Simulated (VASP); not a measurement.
Calculation: PBE GGA, VASP's PBE PAW potentials (set 64) (plane waves; VASP).

A VASP calculation is set up with these files.

POSCAR:
```
CdI2
1
    4.2464560000     0.0000000000     0.0000000000
   -2.1232280000     3.6775390000     0.0000000000
    0.0000000000     0.0000000000    36.0090620000
Cd I
5 10
Direct
  0.6666670000   0.3333330000   0.8001500000
  0.3333330000   0.6666670000   0.1998500000
  0.0000000000   0.0000000000   0.4000600000
  0.0000000000   0.0000000000   0.5999400000
  0.0000000000   0.0000000000   0.0000000000
  0.6666670000   0.3333330000   0.9526800000
  0.3333330000   0.6666670000   0.0473200000
  0.6666670000   0.3333330000   0.1525600000
  0.3333330000   0.6666670000   0.8474400000
  0.3333330000   0.6666670000   0.4473100000
  0.6666670000   0.3333330000   0.5526900000
  0.6666670000   0.3333330000   0.3526800000
  0.3333330000   0.6666670000   0.6473200000
  0.0000000000   0.0000000000   0.7528000000
  0.0000000000   0.0000000000   0.2472000000
```

**KPOINTS**
```
kpoints
0
Gamma
7 7 1
0 0 0
```

### INCAR
```
SYSTEM = CdI2
PREC = Accurate
ENCUT = 300
EDIFF = 1E-6
NELM = 100
ALGO = Normal
LREAL = Auto
LASPH = .TRUE.
ISMEAR = 0
SIGMA = 0.01
GGA = PE
LMAXMIX = 4
LWAVE = .FALSE.
LCHARG = .FALSE.
ISIF = 2
ISYM = 0
```

POTCAR, in this order: Cd I (PBE.64 set). Program: vasp_std.

The run wrote:

OSZICAR:
```
       N       E                     dE             d eps       ncg     rms          rms(c)
DAV:   1     0.692649373450E+03    0.69265E+03   -0.41484E+04  3948   0.916E+02
DAV:   2     0.202600705158E+02   -0.67239E+03   -0.65425E+03  4658   0.247E+02
DAV:   3    -0.281187344459E+02   -0.48379E+02   -0.48114E+02  4392   0.662E+01
DAV:   4    -0.292143806032E+02   -0.10956E+01   -0.10944E+01  4826   0.997E+00
DAV:   5    -0.292288787167E+02   -0.14498E-01   -0.14494E-01  4464   0.129E+00    0.153E+01
DAV:   6    -0.276795943728E+02    0.15493E+01   -0.30410E+00  4312   0.911E+00    0.130E+01
DAV:   7    -0.276500201187E+02    0.29574E-01   -0.24448E+00  4196   0.501E+00    0.174E+00
DAV:   8    -0.275439434899E+02    0.10608E+00   -0.53154E-01  4128   0.360E+00    0.207E+00
DAV:   9    -0.275441145759E+02   -0.17109E-03   -0.32594E-02  4458   0.553E-01    0.112E+00
DAV:  10    -0.275433922466E+02    0.72233E-03   -0.40688E-03  4306   0.231E-01    0.389E-01
DAV:  11    -0.275429264274E+02    0.46582E-03   -0.11391E-03  4306   0.141E-01    0.150E-01
DAV:  12    -0.275429416219E+02   -0.15194E-04   -0.38273E-04  4436   0.641E-02    0.418E-02
DAV:  13    -0.275429443851E+02   -0.27633E-05   -0.13181E-05  4424   0.141E-02    0.345E-02
DAV:  14    -0.275429441296E+02    0.25557E-06   -0.31667E-06  3530   0.103E-02
   1 F= -.27542944E+02 E0= -.27542944E+02  d E =-.136221E-17
```

File OUTCAR:
```
------------------------ aborting loop because EDIFF is reached ----------------------------------------
  FORCE on cell =-STRESS in cart. coord.  units (eV):
  Direction    XX          YY          ZZ          XY          YZ          ZX
  --------------------------------------------------------------------------------------
  Total        6.3769320      6.3767611      5.5695885     -0.0001575     -0.0000358      0.0000506
  in kB       18.1688166     18.1683298     15.8685763     -0.0004486     -0.0001021      0.0001443
  external PRESSURE =      17.4019076 kB  Pullay stress =       0.0000000 kB
  volume of cell :      562.34
      direct lattice vectors                 reciprocal lattice vectors
     4.246456000  0.000000000  0.000000000     0.235490489  0.135960489  0.000000000
    -2.123228000  3.677539000  0.000000000     0.000000000  0.271920978  0.000000000
     0.000000000  0.000000000 36.009062000     0.000000000  0.000000000  0.027770787
  FREE ENERGIE OF THE ION-ELECTRON SYSTEM (eV)
  ---------------------------------------------------
  free  energy   TOTEN  =       -27.5429441296 eV

  energy  without entropy=      -27.5429441296  energy(sigma->0) =      -27.54294413
```
(Selected blocks of OUTCAR.)

At this cut-off the stress carries a Pulay error, which pulls relaxed volumes low.

The structure comes from a computed database's CdI2 entry; how it stands against other phases isn't given here. The cell was not relaxed at this level. The run is one of a series of settings (ISYM = 0 against the base run), some of them coarse on purpose.
